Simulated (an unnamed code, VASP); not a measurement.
**Au (Au(111) film of 3 layers): VASP beside the unnamed code**

One calculation is typed for both programs; each brings its own data sets. How far apart do they land? The cell is taken from a series of runs on this material, whose earlier steps may have relaxed, scaled, displaced or heated it; both programs get it as it stands.

Calculated with the unnamed code; plane waves, with VASP 6.6.1 beside it; PBEsol.

**1. The structure**

The cell holds 3 atoms: 3 Au. Its edges and angles: a = 2.779 Å, b = 2.779 Å, c = 33.222 Å, α = 90.0°, β = 90.0°, γ = 120.0°. It derives from Au. Vacuum lies along c.

**2. The unnamed code: zone-centre phonons, PBEsol**

The unnamed code runs on its default PAW (the set named soft_2) files.

Second derivatives magnify differences that forces hide, and they need a tight electronic threshold.

input.yaml reads:

```yaml
crystal:
  lattice:
    - [2.7791074929, 0.0, 0.0]
    - [-1.3895537464, 2.4067776887, 0.0]
    - [0.0, 0.0, 33.22235726]
  atoms:
    - { symbol: Au, position: [0.0, 0.0, 0.1610011612] }
    - { symbol: Au, position: [0.3333333333, 0.6666666667, 0.2364549252] }
    - { symbol: Au, position: [0.6666666667, 0.3333333333, 0.3119086892] }
  periodic: [true, true, false]
kpoints:
  mp_grid: { grid: [6, 6, 1] }
hamiltonian:
  xc: pbesol
scf:
  occupations: { method: methfessel_paxton, width: 0.2 }
output:
  eigenvalues: true
phonons:
  method: dfpt
  qmesh: [2, 2, 1]
  temperatures: { t_max: 1000, t_step: 50 }
  qpath:
    path:
      - [0.0, 0.0, 0.0]
      - [0.5, 0.0, 0.0]
      - [0.33333333, 0.33333333, 0.0]
      - [0.0, 0.0, 0.0]
    npoints: 10
```

On the command line:

```
> dft run input.yaml --threads 4 --pin off --max-ram 16384MiB --backend cpu --events-out ev --progress --plain --runs-dir out
```

Numbers of over 12 decimals in the logs are rounded to 6 here.

The log of the run:

```text
Warning: crystal.symmetry: narrowed to the stabiliser of the run's FFT grids — unitary ops 12 → 6. A phonons.method: dfpt run fills in the rows of the dynamical matrix that it does not solve by its symmetry operations, which is exact only for operations that map its FFT grids onto themselves: filled in by any other, the frequencies could depend on the order in which like atoms are typed, or, by more than the grids' own error, on where the crystal sits among the grids' points. Excluded: 6 operations. The run can therefore solve more perturbations, solve them on more k-points, or both, and cost more. [rest of the remark cut]
Engine: dft, aarch64-unknown-linux-gnu
Pseudopotentials: kind: paw
Pseudopotential: Au, paw, valence charge 19, recommended cutoff 420 eV (normal), Au.paw
Functional definition: PBEsol
  exchange = pbesol_x
  correlation = pbesol_c
Crystal: 3 atoms, lattice volume = 222.214 Å³
Basis set: ecut = 420 eV, 4371 PW (Γ), exchange–correlation on 40×40×450 points (8 copies of the dense FFT grid, shifted against one another)
Bands: 35, of which v1, the nominal top of the filled ones, is band 29 counted from 1 (28 counted from 0)
Symmetry: 12 space group operations
k-points: 7 of 36 (irreducible under 6 space group operations, time reversal used)
Non-local potential: Au, projectors of the file, l = 0: 3, l = 1: 2, l = 2: 2, l = 3: 1
PAW form: soft (Blöchl's): semilocal exchange-correlation on the pseudo side does not see the compensation charge
PAW frozen core: Au, regenerated for the run's functional, and the local potential with it (the file was generated under x = pbe(κ = 0.804, μ = 0.219515), c = pbe(β = 0.066725))
PAW one-centre angular grid: Au, 590 points (default); XC on 64 Gauss nodes
Initial density: superposition of atomic densities (neutral atoms: chi_scale 0, normalization atom), corrected by the library's trained network
Initial wavefunctions: pseudopotential atomic-orbital guess
Functional: x = pbesol(κ = 0.804, μ = 0.123457), c = pbesol(β = 0.046)
SCF iter   1: F=—  HF=-39020.495956 eV  |F-HF|=—  |Δ(HF+E_count)|=         —  Δρ=5.60e-3  dr2=1.87e-1  ethr=1.77e-3  ⟨swp⟩=15.3  Hψ=1912  notcnv=0
preconditioner: auto → LDOS  [insulator: Δε(μ)=0.265 eV  Ē_g=9.415 eV  σ=0.200 eV  W_gap=0.86  n_scr=22 (ndim 8)  ℏωp=14.3 eV  f_vac=0.732  D(μ)=1.28/eV (n_scr^D=10)  ε∞_Penn≈3.3  β→1.0]
SCF iter   2: F=—  HF=-39020.488947 eV  |F-HF|=—  |Δ(HF+E_count)|=   7.01e-3  S|Δr|=    0.00e0  Δρ=6.65e-3  dr2=1.12e-1  ethr=3.27e-4  ⟨swp⟩=3.3  Hψ=651  notcnv=0  defer=8
SCF iter   3: F=—  HF=-39020.463151 eV  |F-HF|=—  |Δ(HF+E_count)|=   2.58e-2  S|Δr|=    0.00e0  Δρ=7.35e-4  dr2=3.53e-3  ethr=1.97e-4  ⟨swp⟩=2.6  Hψ=415  notcnv=0  defer=8
SCF iter   4: F=—  HF=-39020.462913 eV  |F-HF|=—  |Δ(HF+E_count)|=   2.38e-4  S|Δr|=    0.00e0  Δρ=3.21e-4  dr2=3.43e-4  ethr=6.19e-6  ⟨swp⟩=3.7  Hψ=545  notcnv=0  defer=7
SCF iter   5: F=—  HF=-39020.462893 eV  |F-HF|=—  |Δ(HF+E_count)|=   1.99e-5  S|Δr|=    0.00e0  Δρ=1.28e-4  dr2=8.22e-5  ethr=6.01e-7  ⟨swp⟩=4.0  Hψ=585  notcnv=0  defer=7
SCF iter   6: F=—  HF=-39020.462884 eV  |F-HF|=—  |Δ(HF+E_count)|=   9.18e-6  S|Δr|=    0.00e0  Δρ=6.52e-5  dr2=2.32e-5  ethr=1.44e-7  ⟨swp⟩=3.1  Hψ=462  notcnv=0  defer=7
SCF iter   7: F=—  HF=-39020.462859 eV  |F-HF|=—  |Δ(HF+E_count)|=   2.52e-5  S|Δr|=    0.00e0  Δρ=2.61e-5  dr2=1.63e-6  ethr=4.07e-8  ⟨swp⟩=3.3  Hψ=462  notcnv=0  defer=7
SCF iter   8: F=—  HF=-39020.462829 eV  |F-HF|=—  |Δ(HF+E_count)|=   2.98e-5  S|Δr|=    0.00e0  Δρ=1.37e-5  dr2=4.37e-7  ethr=2.86e-9  ⟨swp⟩=3.4  Hψ=572  notcnv=0  defer=6
SCF iter   9: F=—  HF=-39020.462829 eV  |F-HF|=—  |Δ(HF+E_count)|=   7.80e-8  S|Δr|=    0.00e0  Δρ=4.37e-6  dr2=1.64e-8  ethr=7.67e-10  ⟨swp⟩=3.4  Hψ=519  notcnv=0  defer=6
SCF iter  10: F=—  HF=-39020.462829 eV  |F-HF|=—  |Δ(HF+E_count)|=   6.58e-8  S|Δr|=    0.00e0  Δρ=8.32e-7  dr2=1.01e-9  ethr=2.88e-11  ⟨swp⟩=3.1  Hψ=549  notcnv=0  defer=6
SCF iter  11: F=—  HF=-39020.462829 eV  |F-HF|=—  |Δ(HF+E_count)|=   8.36e-9  S|Δr|=    0.00e0  Δρ=2.89e-7  dr2=6.48e-11  ethr=1.76e-12  ⟨swp⟩=3.6  Hψ=613  notcnv=0  defer=6
SCF iter  12: F=-39020.462829 eV  HF=-39020.462829 eV  |F-HF|=7.28e-12  |Δ(HF+E_count)|=  5.31e-10  S|Δr|=    0.00e0  Δρ=3.34e-8  dr2=2.00e-12  ethr=1.00e-12  ⟨swp⟩=24.1  Hψ=2128  notcnv=0
SCF 1 converged in 12 iterations: F = -39020.462829 eV  dr2 = 2.00e-12
  greatest PAW one-centre occupation: 1.001 electrons in one spin orbital (limit 2), on the Au atom at site 1 (counted from 0), in its partial waves of l = 0
phonons: the bands overlap, so this run is a metal and interpolates without the dipole-dipole term. If the crystal is really an insulator or semiconductor, its LO-TO splitting is missing
NSCF: frozen V_eff on 7 k-points
WARN: eigensolver did not converge (k=4): 1 band(s) unlocked after 2 eigensolves, warm-restarted (20 sweeps on the last) at ethr=3.26e-12 eV (storage-precision floor; scheduled 1.00e-12 eV) (lowest unlocked band 34, counted from 0; max residual 1.31e-5 eV among the unlocked bands, 1.31e-5 eV over every band; other slots of this pass that fall short are told together in one closing line; warning suppressed until the next SCF loop or pass starts)
WARN: eigensolver did not converge in 2 slots of this pass, the one above among them; of largest residual over every band (k=6): 1 band(s) unlocked (lowest unlocked band 34, counted from 0; max residual 3.03e-5 eV among the unlocked bands, 3.03e-5 eV over every band); of lowest unlocked band (k=4): band 34
NSCF: frozen V_eff on 13 k-points
DFPT response loops at q = (0, 0, 0) (fractional): preconditioner auto → none (partly filled bands, converged f_vac=0.732); β = 0.50; Broyden in place of MSR1
NSCF: frozen V_eff on 26 k-points
DFPT response loops at q = (0, -0.5, 0) (fractional): mixed as the last ones told, above
SCF converged after 12 iterations
Stability not checked: this state was not tested for a lower state beside it, because cold or Methfessel-Paxton smearing, or corrected tetrahedra, fill the levels in a way that the test cannot read (fill_not_monotonic; see scf.lower_state_search)
Free energy (F): -39020.462829 eV
Harris-Foulkes:  -39020.462829 eV  (|F-HF|=7.28e-12)
Internal energy: -39020.463874 eV  (E = F + TS)
E sigma→0 (E₀):  -39020.463090 eV
Entropy (-TS):   0.001045 eV (0.348 meV/atom)
Fermi energy:    -5.312289 eV
--- Per-component energies (eV) ---
  E_band       = -2110.621478
  E_kinetic    = 1813.306359
  E_local      = -264552.595655  (includes V_loc(G=0)·N_el)
  E_nonlocal   = 232.005371
  E_hartree    = 131154.988948
  E_xc         = -678.805767
  E_vxc        = -822.500142  (∫ρ·V_xc dr)
  E_paw        = -28696.900087  (= ΣΔE_a)
  E_vpaw       = -1090.819105  (= ΣTr[D̂ρ^β])
  E_aug_tail   = 0.004129  (compensation charges beyond the density's cutoff)
  E_ewald      = 121706.604391
  E_core_change = 0.928437  (= ΣΔE_core)
  E_smearing   = 0.001045  (= −TS)
  E_closure    = -0.000000  (closes the sum)
  Σ components = -39020.462829   (vs F -39020.462829, Δ=0.00e0)
--- Band table (eV; the first three rows and the last of 7) ---
  k-point 0: bands = [... 25 lower, -7.9481, -7.9481, -7.6727, -7.6727, -7.4996, -5.7234, -0.9091 (-0.9098°), -0.1529 (-0.1837°), ... 2 higher]
  k-point 1: bands = [... 25 lower, -8.7296, -8.2112, -8.0539, -7.7028, -6.4677, -3.7914, -0.3586 (-0.3590°), 0.5806 (0.5482°), ... 2 higher]
  k-point 2: bands = [... 25 lower, -7.9043, -7.8392, -7.7003, -7.5481, -5.1046, -0.8589, 1.3344 (1.3344°), 2.3237 (2.3231°), ... 2 higher]
  k-point 6: bands = [... 25 lower, -7.9965, -7.9429, -2.0971, -1.7925, -1.7925, 0.2498, 0.3093, 0.3093, ... 2 higher]
  ° read free of the cell's end (the report's vacuum.weakly_bound_levels)
--- Phonons (Γ-DFPT): 6 representative perturbations + reference (Σ response iterations 26) ---
  ASR residual: 1.208e-4 → 0.000e0 eV/Å²; symmetrization residual: 7.276e-5 eV/Å²
  The last average, over the group as it would stand without the narrowing to the FFT grids, took up to 2.918e-5 eV/Å² of the zone centre's force constants
  ASR residual per site (eV/Å²): 4.40e-5 1.21e-4 9.10e-5
  Γ frequencies (cm⁻¹): 0.00 0.00 0.00 8.07 8.07 32.09 32.87 32.87 114.54
--- Phonons (arbitrary-q DFPT): 2 irreducible q on the 2×2×1 mesh ---
  q = [0.0000, 0.0000, 0.0000] (star 1, of the zone-centre solve; hermiticity 2.30e-5, symmetrization 4.34e-11, taken by the last average 4.61e-6): -0.00 0.00 0.00 8.07 8.07 32.09 32.87 32.87 114.54
  q = [0.0000, -0.5000, 0.0000] (star 3, 9 solved perturbations on 13 of 36 k-point pairs; hermiticity 5.69e-6, symmetrization 1.07e-6, taken by the last average 1.41e-6): 57.95 61.94 78.84 86.47 88.53 89.59 162.50 163.52 173.60
  sum rule: each row above includes the acoustic sum rule's correction from the zone centre's row sums; it moved no ω² by more than (0.41 cm⁻¹)²
  mesh force constants: q→R imaginary residual 8.72e-18; ASR residual 1.208e-4 → 0.000e0 eV/Å²; symmetrization residual 1.243e-14 eV/Å²
  interpolated dispersion: 31 rows × 9 modes
  density of states and harmonic sums: on the 26×26×1 q-mesh, interpolated from the force constants of a 2×2×1 supercell (no non-analytic term)
  largest difference from the sums on the solved wave vectors: F 6.72e-2 eV, S 1.29e-4 and C_V 6.20e-5 eV/K
  zero-point energy: 0.052334 eV/cell   skipped modes (ω ≤ 0): 6, of them read as no rigid motion or as one in doubt: 3 (2.663e-2 modes/cell left out, lowest -9.11 cm⁻¹)   left out of the sums: 3.45e-3 of the cell's modes: C_V's classical limit lies that fraction below 3 k_B per atom; for a crystal, a wire or a layer, F and S can be off by more, and a phonons.interpolated_qmesh denser along its periods is the remedy for the sampling
```

The job ended after 50 s (4 threads of Arm Neoverse V2, shared host; peak memory 0.87 GiB).

Reading the cycles: dr2 is the Hartree energy of the density residual (eV), the measure of convergence; HF is the Harris–Foulkes estimate of the energy, which meets the free energy F at convergence.

(Part 1 of 2 ends here.)

[Lines on the potential files, build, host, timing and source positions are cut from VASP's logs without a mark.]

[Logs are printed without paths, hosts, clocks, repeated set-up lines and the standing remarks that a program may print on its own settings, such as how far it seeks lower states.]

[Hosts, paths, dates, database ids (printed as entryN), source tags and the programs' standing remarks are cut or masked in the printed files.]

[VASP runs that did not converge can be left out without a line of their own.]
